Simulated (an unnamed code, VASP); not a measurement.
# Be2TeO (CuAu-ordered zincblende type (invented)) in two plane-wave programs, part 2 of 2

Aim: how closely do two programs agree when they are given the same cell, functional and k mesh? The cell is generated by rule, not measured, and may not be a known phase. The cell is taken from a series of runs on this material, whose earlier steps may have relaxed, scaled, displaced or heated it; both programs get it as it stands.

VASP 6.6.1 and the unnamed code.

So far: The starting structure; VASP: relaxation of cell and atoms, PBEsol.

### Step 3. The unnamed code: relaxation of cell and atoms, PBEsol

Level of this step: the unnamed code beside VASP: Kohn-Sham DFT, plane waves, PBEsol (unnamed code).

The unnamed code runs on its default PAW (the set named soft_2) files.

The same cell, functional, mesh and smearing now go to the unnamed code, which takes its cutoff from its data sets.

input.yaml reads:

```yaml
crystal:
  lattice:
    - [3.3775590716, 0.0, 0.0]
    - [0.0, 3.3775590716, 0.0]
    - [0.0, 0.0, 4.6381143471]
  atoms:
    - { symbol: O, position: [0.0, 0.0, 0.0] }
    - { symbol: Te, position: [0.5, 0.5, 0.5] }
    - { symbol: Be, position: [0.0, 0.5, 0.1380332445] }
    - { symbol: Be, position: [0.5, 0.0, 0.8619667555] }
kpoints:
  mp_grid: { grid: [12, 12, 10] }
hamiltonian:
  xc: pbesol
scf:
  occupations: { method: gaussian, width: 0.1 }
output:
  forces: true
  stress: true
  eigenvalues: true
relax:
  adjacent_minimum: "off"
  f_tol: 0.005
  max_steps: 80
  cell: { stress_tol: 0.05 }
```

Launch:

```
dft run input.yaml --threads 2 --pin off --max-ram 5120MiB --backend cpu --events-out ev --progress --plain --runs-dir out
```

Numbers of over 12 decimals in the logs are rounded to 6 here.

Output:

```text
Engine: dft, x86_64-unknown-linux-gnu
Pseudopotentials: kind: paw
Pseudopotential: O, paw, valence charge 6, recommended cutoff 420 eV (normal), O.paw
Pseudopotential: Te, paw, valence charge 16, recommended cutoff 420 eV (normal), Te.paw
Pseudopotential: Be, paw, valence charge 2, recommended cutoff 420 eV (normal), Be.paw
Functional definition: PBEsol
  exchange = pbesol_x
  correlation = pbesol_c
Crystal: 4 atoms, lattice volume = 52.911 Å³
Basis set: ecut = 420 eV, 1039 PW (Γ), exchange–correlation on 48×48×64 points (8 copies of the dense FFT grid, shifted against one another)
Bands: 17, of which v1, the nominal top of the filled ones, is band 13 counted from 1 (12 counted from 0)
Symmetry: 8 space group operations
Space group: P-4m2 (ITA 115), of the structure as read, at distance tolerance 3.8e-5 Å
k-points: 168 of 1440 (time reversal used)
Non-local potential: O, projectors of the file, l = 0: 2, l = 1: 2, l = 2: 1
Non-local potential: Te, projectors of the file, l = 0: 2, l = 1: 2, l = 2: 2, l = 3: 2
Non-local potential: Be, projectors of the file, l = 0: 2, l = 1: 2, l = 2: 1
PAW form: soft (Blöchl's): semilocal exchange-correlation on the pseudo side does not see the compensation charge
PAW frozen core: O, regenerated for the run's functional, and the local potential with it (the file was generated under x = pbe(κ = 0.804, μ = 0.219515), c = pbe(β = 0.066725))
PAW frozen core: Te, regenerated for the run's functional, and the local potential with it (the file was generated under x = pbe(κ = 0.804, μ = 0.219515), c = pbe(β = 0.066725))
PAW frozen core: Be, regenerated for the run's functional, and the local potential with it (the file was generated under x = pbe(κ = 0.804, μ = 0.219515), c = pbe(β = 0.066725))
PAW one-centre angular grid: O, 110 points (default); XC on 64 Gauss nodes
PAW one-centre angular grid: Te, 590 points (default); XC on 64 Gauss nodes
PAW one-centre angular grid: Be, 110 points (default); XC on 64 Gauss nodes
Initial density: superposition of atomic densities (neutral atoms: chi_scale 0, normalization atom), corrected by the library's trained network
Initial wavefunctions: pseudopotential atomic-orbital guess
Functional: x = pbesol(κ = 0.804, μ = 0.123457), c = pbesol(β = 0.046)
SCF iter   1: F=—  HF=-7644.151551 eV  |F-HF|=—  |Δ(HF+E_count)|=         —  Δρ=8.90e-3  dr2=3.62e-2  ethr=1.77e-3  ⟨swp⟩=5.2  Hψ=15162  notcnv=0
preconditioner: auto → Kerker (q_TF=auto, 2.424 Å⁻¹)  [metal: Δε(μ)=0.021 eV  Ē_g=11.546 eV  σ=0.100 eV  W_gap=0.12  n_scr=14 (ndim 8)  ℏωp=20.4 eV  f_vac=0.000  D(μ)=0.67/eV (n_scr^D=2)]
SCF iter   2: F=—  HF=-7644.142977 eV  |F-HF|=—  |Δ(HF+E_count)|=   8.57e-3  Δρ=2.19e-3  dr2=2.89e-3  ethr=1.39e-4  ⟨swp⟩=2.1  Hψ=5346  notcnv=0
SCF iter   3: F=—  HF=-7644.142672 eV  |F-HF|=—  |Δ(HF+E_count)|=   3.05e-4  Δρ=1.32e-3  dr2=1.40e-3  ethr=1.11e-5  ⟨swp⟩=1.0  Hψ=2859  notcnv=0
SCF iter   4: F=—  HF=-7644.142495 eV  |F-HF|=—  |Δ(HF+E_count)|=   1.76e-4  Δρ=3.19e-4  dr2=1.12e-4  ethr=5.40e-6  ⟨swp⟩=2.3  Hψ=3894  notcnv=0
SCF iter   5: F=—  HF=-7644.142499 eV  |F-HF|=—  |Δ(HF+E_count)|=   3.28e-6  Δρ=1.03e-4  dr2=8.03e-6  ethr=4.32e-7  ⟨swp⟩=2.3  Hψ=3919  notcnv=0
SCF iter   6: F=—  HF=-7644.142402 eV  |F-HF|=—  |Δ(HF+E_count)|=   9.70e-5  Δρ=2.04e-5  dr2=3.15e-7  ethr=3.09e-8  ⟨swp⟩=2.1  Hψ=3874  notcnv=0
SCF iter   7: F=-7644.142402 eV  HF=-7644.142402 eV  |F-HF|=7.45e-9  |Δ(HF+E_count)|=   5.57e-8  Δρ=4.80e-6  dr2=1.96e-8  ethr=3.85e-10  ⟨swp⟩=5.6  Hψ=12265  notcnv=0
SCF 1 converged in 7 iterations: F = -7644.142402 eV  dr2 = 1.96e-8
  greatest PAW one-centre occupation: 0.998 electrons in one spin orbital (limit 2), on the Te atom at site 1 (counted from 0), in its partial waves of l = 2
relax step   1: F+E_penalty+E_count = -7644.14240181 eV  Δ(F+E_penalty+E_count) = +0.000e0 eV  max|allowed force component| = 1.347e-1 eV/Å  Δτ_max = 0.0000 Å  P = -0.342 GPa  Ω = 52.911 Å³  (7 SCF iters, dr2 threshold 1.00e-7 eV, accepted)
[...]
relax step   2: F+E_penalty+E_count = -7644.14626912 eV  Δ(F+E_penalty+E_count) = -3.867e-3 eV  max|allowed force component| = 5.687e-2 eV/Å  Δτ_max = 0.0092 Å  P = +0.488 GPa  Ω = 52.560 Å³  energy of the carried Pulay correction = +5.900e-4 eV  (5 SCF iters, dr2 threshold 4.00e-7 eV, accepted)
[...]
relax step   3: F+E_penalty+E_count = -7644.14572044 eV  Δ(F+E_penalty+E_count) = +5.487e-4 eV  max|allowed force component| = 6.160e-2 eV/Å  Δτ_max = 0.0162 Å  P = -0.323 GPa  Ω = 53.077 Å³  energy of the carried Pulay correction = -2.771e-4 eV  (5 SCF iters, dr2 threshold 4.00e-7 eV, accepted)
[...]
relax step   4: F+E_penalty+E_count = -7644.14732758 eV  Δ(F+E_penalty+E_count) = -1.607e-3 eV  max|allowed force component| = 6.378e-3 eV/Å  Δτ_max = 0.0080 Å  P = -0.026 GPa  Ω = 52.867 Å³  energy of the carried Pulay correction = +7.408e-5 eV  (4 SCF iters, dr2 threshold 4.00e-7 eV, accepted)
[...]
relax step   5: F+E_penalty+E_count = -7644.14736225 eV  Δ(F+E_penalty+E_count) = -3.467e-5 eV  max|allowed force component| = 1.230e-5 eV/Å  Δτ_max = 0.0005 Å  P = +0.007 GPa  Ω = 52.854 Å³  energy of the carried Pulay correction = +9.552e-5 eV  (4 SCF iters, dr2 threshold 1.67e-8 eV, accepted)
[...]
relax step   6: F+E_penalty+E_count = -7644.14723545 eV  Δ(F+E_penalty+E_count) = +1.268e-4 eV  max|allowed force component| = 3.759e-5 eV/Å  Δτ_max = 0.0000 Å  P = +0.002 GPa  Ω = 52.854 Å³  stress off target by 1.52e-2 GPa  SCF on the basis re-selected at this cell (its energy is not comparable with the rows above)  (6 SCF iters)
basis re-selected at this cell: Δ(F+E_penalty+E_count) = +1.268e-4 eV, ΔP = -0.005 GPa vs the last step (what re-selecting the basis moved, of the pressure what is left beyond the Pulay correction that the steps carried, after the strain that the cell walked since its last selection, with what the two solves' SCF thresholds leave and, on support functions, any second-order correction that the steps lacked; it is no m [...]
SCF converged after 6 iterations
Free energy (F): -7644.147235 eV
Harris-Foulkes:  -7644.147235 eV  (|F-HF|=1.82e-12)
Internal energy: -7644.145073 eV  (E = F + TS)
E sigma→0 (E₀):  -7644.146154 eV
Entropy (-TS):   -0.002163 eV (-0.541 meV/atom)
Fermi energy:    10.017987 eV
--- Per-component energies (eV) ---
  E_band       = -231.126794
  E_kinetic    = 396.446618
  E_local      = -1548.271560  (includes V_loc(G=0)·N_el)
  E_nonlocal   = -250.685784
  E_hartree    = 915.253955
  E_xc         = -235.700712
  E_vxc        = -239.786090  (∫ρ·V_xc dr)
  E_paw        = -4851.774387  (= ΣΔE_a)
  E_vpaw       = -419.340127  (= ΣTr[D̂ρ^β])
  E_aug_tail   = 0.002211  (compensation charges beyond the density's cutoff)
  E_ewald      = -2069.844580
  E_core_change = 0.429166  (= ΣΔE_core)
  E_smearing   = -0.002163  (= −TS)
  E_closure    = 0.000000  (closes the sum)
  Σ components = -7644.147235   (vs F -7644.147235, Δ=0.00e0)
--- Forces (eV/Å), atoms counted from 1 ---
  atom   1  O      0.00000000    -0.00000000    -0.00000000
  atom   2  Te     0.00000000     0.00000000    -0.00000000
  atom   3  Be     0.00000000     0.00000000     0.00003759
  atom   4  Be     0.00000000     0.00000000    -0.00003759
  max |Σ_I F_I| component: 5.83e-16 eV/Å
--- Stress (GPa, compression-positive) ---
        0.010860      -0.000000      -0.000000
       -0.000000       0.010860      -0.000000
       -0.000000      -0.000000      -0.015190
  P = ⅓ Tr σ = 0.0022 GPa (0.022 kbar)
--- Band table (eV; the first three rows and the last of 168) ---
  k-point 0: bands = [... 9 lower, 3.4517, 7.7719, 8.9747, 9.8337, 9.8337, 13.5864, 15.4090, 15.8568]
  k-point 1: bands = [... 9 lower, 3.4638, 7.3788, 9.4127, 9.7933, 9.7933, 13.6329, 15.5066, 15.8097]
  k-point 2: bands = [... 9 lower, 3.4959, 6.7362, 9.6880, 9.6880, 10.1700, 13.7960, 15.7057, 15.7057]
  k-point 167: bands = [... 9 lower, 4.4940, 4.5038, 4.7785, 4.7785, 13.6937, 14.1965, 14.1965, 16.2838]
--- Relaxed structure (5 steps of the walk, 5 accepted, 1 SCFs on fresh bases) ---
  F+E_penalty+E_count = -7644.14723545 eV   max|allowed force component| = 3.759e-5 eV/Å   (the final SCF, on the basis selected at the relaxed cell)
  cell:  # Å, volume = 52.8541 Å³
    - [3.394600, 0, 0]
    - [0, 3.394600, 0.0]
    - [0, 0.0, 4.586710]
  atoms:
    - { symbol: O, position: [0, 0, 0] }
    - { symbol: Te, position: [0.5, 0.5, 0.500000] }
    - { symbol: Be, position: [0, 0.5, 0.141892] }
    - { symbol: Be, position: [0.5, 0, 0.858108] }
```

The job ended after 60 s (2 threads of Intel Xeon Platinum 8259CL at 2.50GHz (Skylake/Cascade Lake), shared host; peak memory 0.55 GiB).

### Step 4. Side by side

Known differences besides the potentials themselves: the data sets hold 26 valence electrons in the unnamed code (on its default PAW (the set named soft_2) files) and 16 in VASP; the cutoff is 420 eV in the unnamed code and 600 eV in VASP; the unnamed code makes its cores anew for this functional, VASP keeps those of its PBE data sets; the unnamed code adds a Pulay correction to the stress that steers its cell, VASP none. Total energies have different zeros and are not compared.

Both answers:

```
                                         quantity  unnamed  VASP  difference
                                      volume (Å³)   52.85  53.00     -0.28 %
edge a after relaxation, in the typed setting (Å)   3.395  3.397     -0.08 %
edge c after relaxation, in the typed setting (Å)   4.587  4.592     -0.12 %
```

### Step 5. Outcome

```yaml
difference_in_volume_relaxation_of_cell_and_atoms_pbesol: -0.28 %
```

**Reading.** The difference in volume is -0.28 % (relaxation of cell and atoms, PBEsol), within the 1.2 % picked in this series as the mark of a large difference, as far as the stopping tolerances let one tell. The data sets hold unlike numbers of valence electrons (26 in the unnamed code and 16 in VASP), so part of the differences may come from the potentials. Such differences can come from data sets, numerical settings and the points named under the comparisons, not from the functional's error against experiment.

[Lines on the potential files, build, host, timing and source positions are cut from VASP's logs without a mark.]

[Logs are printed without paths, hosts, clocks, repeated set-up lines and the standing remarks that a program may print on its own settings, such as how far it seeks lower states.]

[Hosts, paths, dates, database ids (printed as entryN), source tags and the programs' standing remarks are cut or masked in the printed files.]

[VASP runs that did not converge can be left out without a line of their own.]
